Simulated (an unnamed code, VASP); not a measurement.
# AlPt (Pt-Al-Al-Pt stack, (100) layers) in two plane-wave programs

Wanted: the spread between two codes on one cell, functional and k mesh. Of the first pair: The structure shown is the start of the unnamed-code relaxation below; VASP solves that cell, so the two are compared at the walk's first step.

Main program and level: unnamed code; plane waves, with VASP 6.6.1 beside it; PBEsol.

### Step 1. The structure

The cell holds 4 atoms: 2 Pt and 2 Al. Cell: a = 2.864 Å, b = 2.864 Å, c = 35.950 Å, α = 90.0°, β = 90.0°, γ = 90.0°. It derives from AlPt. Vacuum lies along c. The height across the vacuum is the one that the program set for its solve, not the one typed.

### Step 2. The unnamed code: relaxation, PBEsol

The unnamed code runs on its PAW soft_1 files.

The two programs are compared at the cell with which this relaxation starts, whose forces are those of its first step.

Contents of input.yaml:

```yaml
crystal:
  lattice:
    - [2.86378, 0.0, 0.0]
    - [0.0, 2.86378, 0.0]
    - [0.0, 0.0, 17.075]
  atoms:
    - { symbol: Pt, position: [0.0, 0.0, 0.32210835] }
    - { symbol: Al, position: [0.5, 0.5, 0.44070278] }
    - { symbol: Al, position: [0.0, 0.0, 0.55929722] }
    - { symbol: Pt, position: [0.5, 0.5, 0.67789165] }
  periodic: [true, true, false]
kpoints:
  mp_grid: { grid: [8, 8, 1] }
hamiltonian:
  xc: pbesol
  pseudopotentials: { kind: paw, paw: { folder: soft_1 }, xc_functional: pbe }
scf:
  occupations: { method: gaussian, width: 0.1 }
output:
  forces: true
  stress: true
  eigenvalues: true
relax:
  adjacent_minimum: "off"
  f_tol: 0.05
  max_steps: 80
  cell: { stress_2d_tol: 0.02 }
```

Run with:

```bash
> dft run input.yaml --threads 4 --pin off --max-ram 12288MiB --backend cpu --events-out ev --progress --plain --runs-dir out
```

Numbers of over 12 decimals in the logs are rounded to 6 here.

Output:

```text
Warning: crystal.periodic: the lattice vector that does not repeat stood 0.000° off the slab's normal, 17.075 Å along it as the deck builds it. The run solves the slab on a vector along the normal, 35.950 Å long, with every atom where it was (on the deck's vector they left 11.00 Å outside them, and the widest stretch free of ions among them is 2.03 Å). A fractional position that the run reports is one of the run's ce [...]
The last accepted step is kept in <dir> (removed where the run ends without a failure and the disk answers)
crystal.periodic: the lattice vector that does not repeat stood 0.000° off the slab's normal, 17.075 Å along it as the deck builds it. The run solves the slab on a vector along the normal, 35.950 Å long, with every atom where it was (on the deck's vector they left 11.00 Å outside them, and the widest stretch free of ions among them is 2.03 Å). A fractional position that the run reports is one of the run's cell, which [...]
Engine: dft, aarch64-unknown-linux-gnu
Pseudopotentials: kind: paw
Pseudopotential: Pt, paw, valence charge 18, recommended cutoff 420 eV (normal), soft_1/Pt.paw
Pseudopotential: Al, paw, valence charge 3, recommended cutoff 420 eV (normal), soft_1/Al.paw
Functional definition: PBEsol
  exchange = pbesol_x
  correlation = pbesol_c
Crystal: 4 atoms, lattice volume = 294.834 Å³
Basis set: ecut = 420 eV, 5773 PW (Γ), exchange–correlation on 40×40×486 points (8 copies of the dense FFT grid, shifted against one another)
Bands: 26, of which v1, the nominal top of the filled ones, is band 21 counted from 1 (20 counted from 0)
Symmetry: 16 space group operations
Space group: P4/nmm (ITA 129), of the structure as read, at distance tolerance 6.7e-5 Å
k-points: 15 of 64
Non-local potential: Pt, projectors of the file, l = 0: 3, l = 1: 2, l = 2: 2, l = 3: 1
Non-local potential: Al, projectors of the file, l = 0: 2, l = 1: 2, l = 2: 1
PAW form: soft (Blöchl's): semilocal exchange-correlation on the pseudo side does not see the compensation charge
PAW frozen core: Pt, regenerated for the run's functional, and the local potential with it (the file was generated under x = pbe(κ = 0.804, μ = 0.219515), c = pbe(β = 0.066725))
PAW frozen core: Al, regenerated for the run's functional, and the local potential with it (the file was generated under x = pbe(κ = 0.804, μ = 0.219515), c = pbe(β = 0.066725))
PAW one-centre angular grid: Pt, 590 points (default); XC on 64 Gauss nodes
PAW one-centre angular grid: Al, 110 points (default); XC on 64 Gauss nodes
Initial density: superposition of atomic densities (neutral atoms: chi_scale 0, normalization atom)
Initial wavefunctions: pseudopotential atomic-orbital guess
Functional: x = pbesol(κ = 0.804, μ = 0.123457), c = pbesol(β = 0.046)
[...]
SCF iter   4: F=—  HF=-25820.909427 eV  |F-HF|=—  |Δ(HF+E_count)|=   3.30e-5  Δρ=3.46e-5  dr2=4.66e-6  ethr=3.94e-7  ⟨swp⟩=3.9  Hψ=955  notcnv=0
SCF iter   5: F=—  HF=-25820.909428 eV  |F-HF|=—  |Δ(HF+E_count)|=   1.37e-6  Δρ=1.04e-5  dr2=5.02e-7  ethr=9.52e-10  ⟨swp⟩=15.3  Hψ=2813  notcnv=0
iter 6 did not close the SCF: its close was put off until two iterations running show no level that it waits for move by more than its bar (scf_convergence_deferred on its scf_iter line)
SCF iter   6: F=-25820.909428 eV  HF=-25820.909429 eV  |F-HF|=3.02e-7  |Δ(HF+E_count)|=   1.77e-7  Δρ=5.46e-6  dr2=3.80e-7  ethr=9.52e-10  ⟨swp⟩=8.1  Hψ=1854  notcnv=0
SCF iter   7: F=-25820.909429 eV  HF=-25820.909429 eV  |F-HF|=3.31e-9  |Δ(HF+E_count)|=   2.95e-8  Δρ=1.31e-6  dr2=1.55e-8  ethr=9.04e-10  ⟨swp⟩=5.5  Hψ=1859  notcnv=0
SCF 6 converged in 7 iterations: F = -25820.909429 eV  dr2 = 1.55e-8
relax step   6: F+E_penalty+E_count = -25820.90942857 eV  Δ(F+E_penalty+E_count) = -1.540e-3 eV  max|allowed force component| = 3.552e-2 eV/Å  Δτ_max = 0.0231 Å  P = -0.088 N/m  Ω = 282.793 Å³  energy of the carried Pulay correction = +6.674e-4 eV  fix = [c, alpha, beta]  reactions: c +0.000 N/m  (7 SCF iters, dr2 threshold 4.00e-7 eV, accepted)
[...]
relax step   7: F+E_penalty+E_count = -25820.90980857 eV  Δ(F+E_penalty+E_count) = -3.800e-4 eV  max|allowed force component| = 1.272e-3 eV/Å  Δτ_max = 0.0088 Å  P = -0.015 N/m  Ω = 282.196 Å³  energy of the carried Pulay correction = +7.013e-4 eV  fix = [c, alpha, beta]  reactions: c +0.000 N/m  (8 SCF iters, dr2 threshold 7.43e-9 eV, accepted)
[...]
relax step   8: F+E_penalty+E_count = -25820.90906946 eV  Δ(F+E_penalty+E_count) = +7.391e-4 eV  max|allowed force component| = 1.381e-3 eV/Å  Δτ_max = 0.0000 Å  P = -0.013 N/m  Ω = 282.196 Å³  fix = [c, alpha, beta]  reactions: c +0.000 N/m  stress off target by 1.26e-2 N/m on what of the cell is left free  SCF on the basis re-selected at this cell (its energy is not comparable with the rows above)  (7 SCF iters)
basis re-selected at this cell: Δ(F+E_penalty+E_count) = +7.391e-4 eV, ΔP = +0.003 N/m vs the last step (what re-selecting the basis moved, of the pressure what is left beyond the Pulay correction that the steps carried, after the strain that the cell walked since its last selection, with what the two solves' SCF thresholds leave and, on support functions, any second-order correction that the steps lacked; it is no m [...]
SCF converged after 7 iterations
Free energy (F): -25820.909069 eV
Harris-Foulkes:  -25820.909069 eV  (|F-HF|=6.55e-11)
Internal energy: -25820.903156 eV  (E = F + TS)
E sigma→0 (E₀):  -25820.906113 eV
Entropy (-TS):   -0.005913 eV (-1.478 meV/atom)
Fermi energy:    -5.237281 eV
--- Per-component energies (eV) ---
  E_band       = -1335.645428
  E_kinetic    = 1246.525009
  E_local      = -128975.475956  (includes V_loc(G=0)·N_el)
  E_nonlocal   = 434.937592
  E_hartree    = 63605.677732
  E_xc         = -538.309372
  E_vxc        = -602.262503  (∫ρ·V_xc dr)
  E_paw        = -19607.047633  (= ΣΔE_a)
  E_vpaw       = -650.727232  (= ΣTr[D̂ρ^β])
  E_aug_tail   = 0.002230  (compensation charges beyond the density's cutoff)
  E_ewald      = 58012.174901
  E_core_change = 0.612341  (= ΣΔE_core)
  E_smearing   = -0.005913  (= −TS)
  E_closure    = -0.000000  (closes the sum)
  Σ components = -25820.909069   (vs F -25820.909069, Δ=0.00e0)
--- Forces (eV/Å), atoms counted from 1 ---
  atom   1  Pt    -0.00000000     0.00000000    -0.00115924
  atom   2  Al     0.00000000     0.00000000     0.00138085
  atom   3  Al     0.00000000     0.00000000    -0.00138085
  atom   4  Pt    -0.00000000     0.00000000     0.00115924
  max |Σ_I F_I| component: 2.17e-19 eV/Å
--- 2D stress c σ (N/m, compression-positive) ---
       -0.012590       0.000000       0.000000
        0.000000      -0.012590       0.000000
        0.000000       0.000000       0.000000
  P = ½ c Tr σ = -0.0126 N/m
--- Band table (eV; the first three rows and the last of 15) ---
  k-point 0: bands = [... 17 lower, -7.1376, -7.1376, -6.0042, -6.0038, -5.9960, -4.2458, -0.2431 (-0.2537°), -0.0423, ... 1 higher]
  k-point 1: bands = [... 17 lower, -7.1182, -7.1005, -6.2984, -6.2979, -5.3915, -3.6321, -0.7284 (-0.7284°), 0.0350, ... 1 higher]
  k-point 2: bands = [... 17 lower, -7.1105, -7.1005, -6.8401, -6.8370, -4.6377, -3.3523, -2.6267, -0.0173, ... 1 higher]
  k-point 14: bands = [... 17 lower, -5.2363, -4.6470, -4.6470, -3.8760, -3.8760, -3.1046, -3.1046, -0.7379, ... 1 higher]
  ° read free of the cell's end (the report's vacuum.weakly_bound_levels)
--- Relaxed structure (7 steps of the walk, 6 accepted, 1 SCFs on fresh bases) ---
  F+E_penalty+E_count = -25820.90906946 eV   max|allowed force component| = 1.381e-3 eV/Å   (the final SCF, on the basis selected at the relaxed cell)
  cell:  # Å, volume = 282.1958 Å³
    - [2.801727, 0, 0.0]
    - [0, 2.801727, 0.0]
    - [0.0, 0.0, 35.949999695]
  atoms:
    - { symbol: Pt, position: [0, 0, 0.163762] }
    - { symbol: Al, position: [0.500000, 0.500000, 0.206822] }
    - { symbol: Al, position: [0, 0, 0.268143] }
    - { symbol: Pt, position: [0.500000, 0.500000, 0.311204] }
```

Elapsed: 23 s, on 4 threads of Arm Neoverse V1, shared host; peak memory 0.62 GiB.

### Step 3. VASP: single point, PBEsol, start cell, pair 1

The same cell, functional, mesh and smearing now go to VASP, with its own data sets.

Lines of VASP's logs that name or quote its potential files are left out.

Contents of INCAR:

```
SYSTEM = AlPt
PREC = Accurate
ENCUT = 400
EDIFF = 1E-06
NELM = 120
ISMEAR = 0
SIGMA = 0.1
LREAL = .FALSE.
ALGO = Normal
GGA = PS
NBANDS = 19
LASPH = .TRUE.
LORBIT = 11
LWAVE = .FALSE.
LCHARG = .FALSE.
ISIF = 2
LDIPOL = .TRUE.
IDIPOL = 3
DIPOL = 0.5 0.5 0.237
LVHAR = .TRUE.
GGA_COMPAT = .FALSE.
NELMDL = -8
KPAR = 2
```

Contents of POSCAR:

```
AlPt
1.0
    2.8637800000      0.0000000000      0.0000000000
    0.0000000000      2.8637800000      0.0000000000
    0.0000000000      0.0000000000     35.9500000000
Pt Al
2 2
Direct
    0.0000000000      1.0000000000      0.1529902643
    0.5000000000      0.5000000000      0.3219749652
    0.5000000000      0.5000000000      0.2093184979
    0.0000000000      1.0000000000      0.2656467316
```

Contents of KPOINTS:

```
Automatic mesh
0
Gamma
8 8 1
0 0 0
```

The projector-augmented-wave data sets are Pt and Al (PBE family, release 64).

Run with:

```bash
> mpirun -np 2 vasp_std
```

Output:

```text
[banner, memory and clock lines left out]
running    2 mpi-ranks, on    1 nodes
 distrk:  each k-point on    1 cores,    2 groups
 distr:  one band on    1 cores,    1 groups

 POSCAR found type information on POSCAR PtAl
 POSCAR found :  2 types and       4 ions
|                                                                             |
|               ----> ADVICE to this user running VASP <----                  |
|                                                                             |
|     You enforced a specific xc type in the INCAR file but a different       |
|     [... a line on the potential file left out ...]
|     I HOPE YOU KNOW WHAT YOU ARE DOING!                                     |
|                                                                             |

 LDA part: xc-table for (Slater+PW92), standard interpolation
 POSCAR, INCAR and KPOINTS ok, starting setup
 FFT: planning ... GRIDC
 FFT: planning ... GRID_SOFT
 FFT: planning ... GRID
 WAVECAR not read
 entering main loop
       N       E                     dE             d eps       ncg     rms          rms(c)
DAV:   1     0.146258171548E+03    0.14626E+03   -0.77266E+03   586   0.815E+02
DAV:   2    -0.102477033454E+02   -0.15651E+03   -0.14826E+03   861   0.165E+02
DAV:   3    -0.225814883707E+02   -0.12334E+02   -0.11831E+02   725   0.496E+01
DAV:   4    -0.228616261295E+02   -0.28014E+00   -0.27881E+00   709   0.845E+00
DAV:   5    -0.228726891023E+02   -0.11063E-01   -0.11062E-01   859   0.165E+00
DAV:   6    -0.228729338200E+02   -0.24472E-03   -0.24471E-03   866   0.200E-01
DAV:   7    -0.228729395107E+02   -0.56906E-05   -0.56905E-05   862   0.238E-02
DAV:   8    -0.228729398149E+02   -0.30421E-06   -0.30444E-06   615   0.388E-03    0.923E+00
DAV:   9    -0.223280519737E+02    0.54489E+00   -0.12320E+01   639   0.217E+01    0.575E+00
DAV:  10    -0.216016297864E+02    0.72642E+00   -0.50029E+00   590   0.119E+01    0.237E+00
DAV:  11    -0.215380731767E+02    0.63557E-01   -0.19360E-01   661   0.257E+00    0.660E-01
DAV:  12    -0.215333037026E+02    0.47695E-02   -0.15625E-02   714   0.801E-01    0.286E-01
DAV:  13    -0.215325524037E+02    0.75130E-03   -0.52049E-03   652   0.425E-01    0.768E-02
DAV:  14    -0.215324489512E+02    0.10345E-03   -0.58432E-04   667   0.142E-01    0.635E-02
[...]
DAV:  18    -0.215326375229E+02   -0.95129E-04   -0.57573E-06   608   0.107E-02    0.533E-03
DAV:  19    -0.215327169206E+02   -0.79398E-04   -0.39837E-06   535   0.787E-03    0.175E-03
DAV:  20    -0.215327379582E+02   -0.21038E-04   -0.56841E-07   448   0.337E-03    0.174E-03
DAV:  21    -0.215327583068E+02   -0.20349E-04   -0.76876E-07   441   0.252E-03    0.115E-03
DAV:  22    -0.215327677098E+02   -0.94031E-05   -0.24370E-07   442   0.157E-03    0.228E-04
DAV:  23    -0.215327712505E+02   -0.35406E-05   -0.79265E-08   373   0.986E-04    0.216E-04
DAV:  24    -0.215327730197E+02   -0.17692E-05   -0.50127E-08   381   0.626E-04    0.488E-05
DAV:  25    -0.215327734428E+02   -0.42314E-06   -0.76785E-09   357   0.327E-04
   1 F= -.21532773E+02 E0= -.21524152E+02  d E =-.172426E-01
```

Parts of OUTCAR (step 3):

```text
ion  position               nearest neighbor table
   1  0.000  0.000  0.153-   3 2.86   3 2.86   3 2.86   3 2.86
   2  0.500  0.500  0.322-   4 2.86   4 2.86   4 2.86   4 2.86
   3  0.500  0.500  0.209-   1 2.86   1 2.86   1 2.86   1 2.86   4 2.86   4 2.86   4 2.86   4 2.86

  LATTYP: Found a simple tetragonal cell.
 ALAT       =     2.8637800000
 C/A-ratio  =    12.5533385944

 Subroutine GETGRP returns: Found 16 space group operations
 (whereof  8 operations were pure point group operations)

The static configuration has the point symmetry C_4v.
 The point group associated with its full space group is D_4h.

 Found     15 irreducible k-points:

   k-points           NKPTS =     15   k-points in BZ     NKDIM =     15   number of bands    NBANDS=     19

   dimension x,y,z NGX =    20 NGY =   20 NGZ =  240
   dimension x,y,z NGXF=    40 NGYF=   40 NGZF=  480

   ENCUT  =  400.0 eV  29.40 Ry    5.42 a.u.   4.67  4.67 58.63*2*pi/ulx,y,z

   NELECT =      26.0000    total number of electrons

 k-points in reciprocal lattice and weights: Automatic mesh
   0.00000000  0.00000000  0.00000000       0.016
   0.12500000  0.00000000  0.00000000       0.062
   0.25000000  0.00000000  0.00000000       0.062
   0.37500000  0.00000000  0.00000000       0.062
   0.50000000  0.00000000  0.00000000       0.031
   0.12500000  0.12500000  0.00000000       0.062
   0.25000000  0.12500000  0.00000000       0.125
   0.37500000  0.12500000  0.00000000       0.125
   0.50000000  0.12500000  0.00000000       0.062
[...]
0.50000000  0.37500000  0.00000000       0.062
   0.50000000  0.50000000  0.00000000       0.016

 dipolmoment           0.000000      0.000000      0.000002 electrons x Angstroem

 average (electrostatic) potential at core
       1 -75.1540       2 -75.1540       3 -82.7230       4 -82.7230

 E-fermi :  -2.2362

 k-point     1 :       0.0000    0.0000    0.0000
  band No.  band energies     occupation
    ...
     10      -3.2886      2.00000
     11      -3.2886      2.00000
     12      -3.0321      2.00000
     13      -2.3029      1.65424
     14      -2.3029      1.65394
     15      -1.7882      0.00000
     16       2.1385      0.00000
     17       2.9876      0.00000
     18       3.2037      0.00000
     19       3.2568      0.00000

 k-point     2 :       0.1250    0.0000    0.0000
  band No.  band energies     occupation
    ...
     10      -3.2595      2.00000
     11      -3.2525      2.00000
     12      -2.5386      1.99998
     13      -2.5386      1.99998
     14      -2.5221      1.99995
     15      -1.1035      0.00000
     16       1.2667      0.00000
     17       2.4429      0.00000
     18       3.2699      0.00000
     19       3.5384      0.00000

 k-point     3 :       0.2500    0.0000    0.0000
  band No.  band energies     occupation
    ...
      9      -4.2974      2.00000
     10      -3.1899      2.00000
     11      -3.1848      2.00000
     12      -3.0349      2.00000
     13      -3.0349      2.00000
     14      -2.0175      0.00198
     15      -1.5007      0.00000
     16       0.0413      0.00000
     17       2.1628      0.00000
     18       3.2514      0.00000
    ...

  Total       -8.1938620     -8.1938620    -10.3139152      0.0000000      0.0000000      0.0000000
  in kB      -44.5267533    -44.5267533    -56.0474605      0.0000000      0.0000000      0.0000000
  external PRESSURE =     -48.3669890 kB  Pullay stress =       0.0000000 kB

  energy-cutoff  :      400.00
  volume of cell :      294.83
      direct lattice vectors                 reciprocal lattice vectors
     2.863780000  0.000000000  0.000000000     0.349188834  0.000000000  0.000000000
     0.000000000  2.863780000  0.000000000     0.000000000  0.349188834  0.000000000
     0.000000000  0.000000000 35.950000000     0.000000000  0.000000000  0.027816412

 POSITION                                       TOTAL-FORCE (eV/Angst)
 -----------------------------------------------------------------------------------
      0.00000      0.00000      5.50000         0.000000     -0.000000      2.428151
      1.43189      1.43189     11.57500         0.000000     -0.000000     -2.428151
      1.43189      1.43189      7.52500         0.000000      0.000000     -2.208123
      0.00000      0.00000      9.55000         0.000000     -0.000000      2.208123
 -----------------------------------------------------------------------------------
    total drift:                               -0.000000     -0.000000      0.000039

  FREE ENERGIE OF THE ION-ELECTRON SYSTEM (eV)
  ---------------------------------------------------
  free  energy   TOTEN  =       -21.5327734428 eV

  energy  without entropy=      -21.5155308032  energy(sigma->0) =      -21.52415212

 vacuum level on the upper side and lower side of the slab         3.114         3.114

 total charge
# of ion       s       p       d       tot
------------------------------------------
    1        0.610   0.313   8.083   9.006
    2        0.610   0.313   8.083   9.006
    3        0.392   0.316   0.000   0.708
    4        0.392   0.316   0.000   0.708
--------------------------------------------------
tot          2.003   1.258  16.166  19.427

[... 3 further parts left out ...]
```

The run ends at a pressure of -4.84 GPa, with forces up to 2.4 eV/Å.

### Step 4. Differences

Known differences besides the potentials themselves: the unnamed code cuts the interaction across the vacuum, VASP repeats the sheet with a dipole correction (LDIPOL); the data sets hold 42 valence electrons in the unnamed code (on its PAW soft_1 files) and 26 in VASP; the cutoff is 420 eV in the unnamed code and 400 eV in VASP; the unnamed code makes its cores anew for this functional, VASP keeps those of its PBE data sets. Total energies have different zeros and are not compared.

Forces (eV/Å; atoms numbered as in POSCAR):

```
atom       unnamed x, y, z          VASP x, y, z
 Pt1   0.000, 0.000, 2.426   0.000, 0.000, 2.428
 Pt2  0.000, 0.000, -2.426  0.000, 0.000, -2.428
 Al3  0.000, 0.000, -2.203  0.000, 0.000, -2.208
 Al4   0.000, 0.000, 2.203   0.000, 0.000, 2.208
```

The forces differ by 2.3 meV/Å r.m.s., which is 0.2 % of the r.m.s. force of 1.340 eV/Å (both taken over all components). Where the cell holds vacuum, a pressure given here is an average over it and none of the material.

### Step 5. The unnamed code: relaxation, PBEsol

This run makes the geometry at which the two programs are then compared.

The structure compared here is the end of the unnamed-code relaxation.

This is the run of step 2 again, met here at its other cell.

(Part 1 of 2 ends here.)

[Lines on the potential files, build, host, timing and source positions are cut from VASP's logs without a mark.]

[Logs are printed without paths, hosts, clocks, repeated set-up lines and the standing remarks that a program may print on its own settings, such as how far it seeks lower states.]

[Hosts, paths, dates, database ids (printed as entryN), source tags and the programs' standing remarks are cut or masked in the printed files.]

[VASP runs that did not converge can be left out without a line of their own.]
